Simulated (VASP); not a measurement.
# SrHI (P1) in VASP: single point with r2SCAN

Aim: the single point of SrHI with r2SCAN.

Program: VASP 6.6.1. These are calculated values, not measurements. Logs are shortened: lines on timing, memory, paths and dates and some standing lists are left out, and cuts for length are marked.

## 1. The crystal as given

The typed cell holds 6 atoms: a = 4.565 Å, b = 4.262 Å, c = 8.590 Å, α = 88.41°, β = 94.19°, γ = 87.54°.

The cell was built by a generator and needn't be a form met in nature.

## 2. Single point, r2SCAN

Contents of POSCAR:

```
SrHI
1.0
    4.5614278500      0.0960122000     -0.1654155000
    0.0960122000      4.2603908700      0.0621449600
   -0.3197804200      0.1201374200      8.5829247000
Sr H I
2 2 2
Direct
    0.0381610000      0.4640140000      0.1951300000
    0.4914970000      0.0294190000      0.8049690000
    0.0366140000      0.0425400000      0.9924770000
    0.5085290000      0.4682440000      0.0003360000
    0.0371300000      0.5403520000      0.7027300000
    0.4918900000      0.0016030000      0.2972330000
```

Contents of INCAR.step1:

```
SYSTEM = SrHI
ALGO = Normal
EDIFF = 1E-4
ENCUT = 520
GGA = PE
ISMEAR = -5
LASPH = .True.
LCHARG = .False.
LREAL = .False.
LWAVE = .True.
NELM = 100
PREC = Accurate
SIGMA = 0.1
```

Contents of INCAR.step2:

```
SYSTEM = SrHI
ALGO = Normal
EDIFF = 1E-6
ENCUT = 520
ISIF = 2
ISMEAR = -1
ISTART = 1
LASPH = .True.
LCHARG = .False.
LMIXTAU = .True.
LORBIT = 10
LREAL = .False.
LWAVE = .False.
METAGGA = R2SCAN
NELM = 100
PREC = Accurate
SIGMA = 0.1
```

Contents of KPOINTS:

```
Automatic mesh
0
Gamma
  4 4 2
  0.5 0 0
```

Potentials or basis: VASP PAW PBE potentials, release 64 (Sr_sv, H, I).

On the command line:

```console
> cat potpaw_PBE.64/Sr_sv/POTCAR potpaw_PBE.64/H/POTCAR potpaw_PBE.64/I/POTCAR > POTCAR
> cp INCAR.step1 INCAR
> mpirun -np 1 vasp_std > vasp.out
> cp INCAR.step2 INCAR
> mpirun -np 1 vasp_std > vasp.out
```

OUTCAR:

```text
SYSTEM = SrHI
   EDIFF = 1E-6
   ENCUT = 520
   ISIF = 2
   ISMEAR = -1
   ISTART = 1
   LASPH = .True.
   LORBIT = 10
   LREAL = .False.
   METAGGA = R2SCAN
   NELM = 100
   PREC = Accurate

 ion  position               nearest neighbor table
   1  0.038  0.464  0.195-   3 2.54   4 2.82   4 2.84   6 2.87   3 2.98   6 3.25   6 3.39   6 3.49
                             5 4.23   2 4.47   2 4.52   2 4.59   2 4.72
   2  0.491  0.029  0.805-   4 2.55   3 2.72   3 2.87   4 2.88   5 3.01   5 3.10   5 3.36   5 3.52
                             6 4.23   1 4.47   1 4.52   1 4.59   1 4.72
   3  0.037  0.043  0.992-   1 2.54   2 2.72   2 2.87   1 2.98
   4  0.509  0.468  0.000-   2 2.55   1 2.82   1 2.84   2 2.88
   5  0.037  0.540  0.703-   2 3.01   2 3.10   2 3.36   2 3.52   1 4.23
   6  0.492  0.002  0.297-   1 2.87   1 3.25   1 3.39   1 3.49   2 4.23

  LATTYP: Found a triclinic cell.
 ALAT       =     6.1101366922
 B/A-ratio  =     0.6975172436
 C/A-ratio  =     1.6395697733
 COS(alpha) =     0.0041641553
 COS(beta)  =     0.3902524255
 COS(gamma) =     0.6653862143

  Lattice vectors:

 A1 = (   4.4654156500,  -4.1643786700,  -0.2275604600)
 A2 = (  -0.0960122000,  -4.2603908700,  -0.0621449600)
 A3 = (   4.8812082700,  -0.0241252200,  -8.7483402000)

Analysis of symmetry for initial positions (statically):
=====================================================================
 Subroutine PRICEL returns:
 Original cell was already a primitive cell.

 Routine SETGRP: Setting up the symmetry group for a
 triclinic supercell.

 Subroutine GETGRP returns: Found  1 space group operations
 (whereof  1 operations were pure point group operations)
 out of a pool of  2 trial point group operations.

The static configuration has the point symmetry C_1 .

Analysis of symmetry for dynamics (positions and initial velocities):
=====================================================================
 Subroutine PRICEL returns:
 Original cell was already a primitive cell.

 Routine SETGRP: Setting up the symmetry group for a
 triclinic supercell.

 Subroutine GETGRP returns: Found  1 space group operations
 (whereof  1 operations were pure point group operations)
 out of a pool of  2 trial point group operations.

The dynamic configuration has the point symmetry C_1 .

 Subroutine INISYM returns: Found  1 space group operations
 (whereof  1 operations are pure point group operations),
 and found     1 'primitive' translations

----------------------------------------------------------------------------------------

                                     Primitive cell

  volume of cell :     166.4536

  direct lattice vectors                    reciprocal lattice vectors
     4.561427850  0.096012200 -0.165415500     0.219635645 -0.005070110  0.008254097
     0.096012200  4.260390870  0.062144960    -0.005070109  0.234885220 -0.003476650
    -0.319780420  0.120137420  8.582924700     0.004269666 -0.001798409  0.116694652

  length of vectors
     4.565435868  4.261925704  8.589719956     0.219849159  0.234965657  0.116786584

  position of ions in fractional coordinates (direct lattice)
     0.038161000  0.464014000  0.195130000
     0.491497000  0.029419000  0.804969000
     0.036614000  0.042540000  0.992477000
     0.508529000  0.468244000  0.000336000
     0.037130000  0.540352000  0.702730000
     0.491890000  0.001603000  0.297233000

  ion indices of the primitive-cell ions
   primitive index   ion index
                 1           1
                 2           2
                 3           3
                 4           4
                 5           5
                 6           6

----------------------------------------------------------------------------------------

 KPOINTS: Automatic mesh

Automatic generation of k-mesh.
 Grid dimensions read from file:
 generate k-points for:    4    4    2

 Generating k-lattice:

  Cartesian coordinates                     Fractional coordinates (reciprocal lattice)
     0.054908911 -0.001267528  0.002063524     0.250000000  0.000000000  0.000000000
    -0.001267527  0.058721305 -0.000869163    -0.000000000  0.250000000 -0.000000000
     0.002134833 -0.000899204  0.058347326    -0.000000000  0.000000000  0.500000000

  Length of vectors
     0.054962290  0.058741414  0.058393292

  Shift w.r.t. Gamma in fractional coordinates (k-lattice)
     0.500000000  0.000000000  0.000000000

 Subroutine IBZKPT returns following result:
 ===========================================

 Found     16 irreducible k-points:

 Following reciprocal coordinates:
            Coordinates               Weight
  0.125000 -0.000000 -0.000000      2.000000
  0.375000 -0.000000 -0.000000      2.000000
  0.125000  0.250000 -0.000000      2.000000
  0.375000  0.250000 -0.000000      2.000000
 -0.375000  0.250000  0.000000      2.000000
 -0.125000  0.250000  0.000000      2.000000
[... 8 lines left out ...]
  0.125000  0.500000  0.500000      2.000000
  0.375000  0.500000  0.500000      2.000000
   k-points           NKPTS =     16   k-points in BZ     NKDIM =     16   number of bands    NBANDS=     22
   number of dos      NEDOS =    301   number of ions     NIONS =      6
   total plane-waves  NPLWV =  73728
   dimension x,y,z NGX =    36 NGY =   32 NGZ =   64
   dimension x,y,z NGXF=    72 NGYF=   64 NGZF=  128
   ions per type =               2   2   2
   NGX,Y,Z   is equivalent  to a cutoff of  13.11, 12.48, 12.39 a.u.
   NGXF,Y,Z  is equivalent  to a cutoff of  26.22, 24.96, 24.77 a.u.
 SYSTEM =  SrHI
   PREC   = accura    normal or accurate (medium, high low for compatibility)
   ISTART =      1    job   : 0-new  1-cont  2-samecut
   ICHARG =      0    charge: 1-file 2-atom 10-const
   ISPIN  =      1    spin polarized calculation?
   LNONCOLLINEAR =      F non collinear calculations
   LSORBIT =      F    spin-orbit coupling
   LASPH  =      T    aspherical Exc in radial PAW
   ENCUT  =  520.0 eV  38.22 Ry    6.18 a.u.   8.49  7.92 15.97*2*pi/ulx,y,z
   NELM   =    100;   NELMIN=  2; NELMDL=  0     # of ELM steps
   EDIFF  = 0.1E-05   stopping-criterion for ELM
   LREAL  =      F    real-space projection
   EDIFFG = 0.1E-04   stopping-criterion for IOM
   NSW    =      0    number of steps for IOM
   IBRION =     -1    ionic relax: 0-MD 1-quasi-New 2-CG
   NFREE  =      0    steps in history (QN), initial steepest desc. (CG)
   ISIF   =      2    stress and relaxation
   ISYM   =      2    0-nonsym 1-usesym 2-fastsym
   POTIM  = 0.5000    time-step for ionic-motion
   TEBEG  =    0.0;   TEEND  =   0.0 temperature during run
   PSTRESS=    0.0 pullay stress
   NELECT =      36.0000    total number of electrons
   NUPDOWN=      -1.0000    fix difference up-down
   EMIN   =  10.00;   EMAX   =-10.00  energy-range for DOS
   EFERMI =   0.00;   METHOD = LEGACY
   ISMEAR =    -1;   SIGMA  =   0.10  broadening in eV -4-tet -1-fermi 0-gaus
   EFERMI_NEDOS =   21; number of points for ismear=-14 and -15
   IALGO  =     38    algorithm
   IMIX   =      4    mixing-type and parameters
     AMIX     =   0.40;   BMIX     =  1.00
     AMIX_MAG =   1.60;   BMIX_MAG =  1.00
  volume/ion in A,a.u.               =      27.74       187.21
  Fermi-wavevector in a.u.,A,eV,Ry     =   0.982678  1.856992 13.138549  0.965656
  Thomas-Fermi vector in A             =   2.113779
   LORBIT       =     10    0 simple, 1 ext, 2 COOP (PROOUT), +10 PAW based schemes
   METAGGA = R2SCAN    functional components
   LHFCALC =     F    Hartree Fock is set to
   AEXX    =    0.0000 exact exchange contribution
   IVDW    =     0    specifies the selected vdW correction
   LEPSILON=     F    determine dielectric tensor
   LRPA    =     F    only Hartree local field effects (RPA)
 non-spin polarized calculation
  energy-cutoff  :      520.00
  volume of cell :      166.45
 maximum number of plane-waves:      4500
 NGX is ok and might be reduce to    36
   NGX = 17   NGY = 15   NGZ = 31

 number of electron      35.9999998 magnetization

 Free energy of the ion-electron system (eV)
  ---------------------------------------------------
  ext. energy  EPLUGINS =         0.00000000
  ---------------------------------------------------
  free energy    TOTEN  =       -92.81392032 eV

  energy without entropy =      -92.81392012  energy(sigma->0) =      -92.81392022

 E-fermi :   3.5329     XC(G=0):  -8.6131

 val. band max:        1.9226537199   @ k =   0.1250  -0.0000   0.5000
 cond. band min:       5.0074710023   @ k =   0.1250  -0.0000   0.5000
 fundamental gap:      3.0848172824
 Fermi energy:         3.5328832680

 k-point     1 :       0.1250   -0.0000   -0.0000
  band No.  band energies     occupation
      1     -33.8628      2.00000
      2     -33.7652      2.00000
      3     -15.3903      2.00000
      4     -15.2679      2.00000
      5     -15.2345      2.00000
      6     -15.2070      2.00000
[... 14 lines left out ...]
     21       6.4349      0.00000
     22       6.7142      0.00000

 k-point     2 :       0.3750   -0.0000   -0.0000
  band No.  band energies     occupation
      1     -33.8608      2.00000
      2     -33.7634      2.00000
      3     -15.4673      2.00000
      4     -15.3223      2.00000
      5     -15.2752      2.00000
      6     -15.2003      2.00000
[... 14 lines left out ...]
     21       6.4221      0.00000
     22       6.9170      0.00000
[... 323 lines left out ...]
     21       6.8718      0.00000
     22       7.0239      0.00000

 k-point    16 :       0.3750    0.5000    0.5000
  band No.  band energies     occupation
      1     -33.8547      2.00000
      2     -33.7572      2.00000
      3     -15.4653      2.00000
      4     -15.3213      2.00000
      5     -15.2991      2.00000
      6     -15.2258      2.00000
[... 14 lines left out ...]
     21       6.7418      0.00000
     22       7.1277      0.00000

------------------------ aborting loop because EDIFF is reached ----------------------------------------

  FORCE on cell =-STRESS in cart. coord.  units (eV):
  Direction    XX          YY          ZZ          XY          YZ          ZX
  --------------------------------------------------------------------------------------
  -------------------------------------------------------------------------------------
  Total        2.3720940      5.0072862     -1.4077474     -2.9609389     -1.4228193      2.9275770
  in kB       22.8322776     48.1969716    -13.5500869    -28.5001260    -13.6951596     28.1790054
  external PRESSURE =      19.1597208 kB  Pullay stress =       0.0000000 kB

 VOLUME and BASIS-vectors are now :
 -----------------------------------------------------------------------------
  energy-cutoff  :      520.00
  volume of cell :      166.45
      direct lattice vectors                 reciprocal lattice vectors
     4.561427850  0.096012200 -0.165415500     0.219635645 -0.005070110  0.008254097
     0.096012200  4.260390870  0.062144960    -0.005070109  0.234885220 -0.003476650
    -0.319780420  0.120137420  8.582924700     0.004269666 -0.001798409  0.116694652

 POSITION                                       TOTAL-FORCE (eV/Angst)
 -----------------------------------------------------------------------------------
      0.15622      2.00399      1.69731        -1.375694      1.137403     -1.972125
      1.98734      0.26923      6.82952         1.027881     -0.201414      1.793002
     -0.14628      0.30399      8.51494        -0.208207     -0.212355      0.166692
      2.36447      2.04377     -0.05214         0.177876      0.254603     -0.067562
     -0.00347      2.39010      6.05892        -1.156252      0.174012     -1.287449
      2.14883      0.08977      2.46986         1.534396     -1.152249      1.367443
 -----------------------------------------------------------------------------------
    total drift:                               -0.000001     -0.000159     -0.000144

  FREE ENERGIE OF THE ION-ELECTRON SYSTEM (eV)
  ---------------------------------------------------
  free  energy   TOTEN  =       -92.8139203186 eV

  energy  without entropy=      -92.8139201194  energy(sigma->0) =      -92.81392022

 total charge

# of ion       s       p       d       tot
------------------------------------------
    1        2.003   5.865   0.195   8.062
    2        2.001   5.864   0.188   8.052
    3        0.508   0.001   0.000   0.509
    4        0.507   0.001   0.000   0.508
    5        1.498   2.933   0.010   4.442
    6        1.499   2.939   0.010   4.449
--------------------------------------------------
tot          8.016  17.603   0.402  26.022
```

It took 5.6 min on 1 thread of AMD EPYC 7R43 (Zen 3), shared host; peak memory 0.26 GiB.

Results:

| Item | Value |
| --- | --- |
| Free energy | -92.8139 eV |
| Pressure | 1.9 GPa |
| Largest force | 2.660 eV/Å |
| Band gap on the k mesh | 3.08 eV, direct |
| Valence electrons inside the program's atomic spheres | Sr 8.06, 8.05; H 0.51; I 4.44, 4.45 |

Forces in eV/Å, atoms in the order of the input:
```
Sr  -1.376  1.137 -1.972
Sr   1.028 -0.201  1.793
H   -0.208 -0.212  0.167
H    0.178  0.255 -0.068
I   -1.156  0.174 -1.287
I    1.534 -1.152  1.367
```

Stress tensor (GPa, compression positive):
```
 2.28 -2.85  2.82
-2.85  4.82 -1.37
 2.82 -1.37 -1.36
```

Levels at points of the mesh, in eV from the valence-band top:
```csv
k point,band 14,band 15,band 16,band 17,band 18,band 19,band 20,band 21,band 22
"(0.12, 0.00, 0.00)",-2.01,-1.94,-1.78,-0.80,-0.03,3.26,4.00,4.51,4.79
```

Caveat: the PAW data sets were made with another functional, which shifts forces and pressure a little; spin-orbit coupling is left out, which moves the levels of the heavy elements. r2SCAN opens gaps a little over a GGA but as a rule still falls short of measured ones.
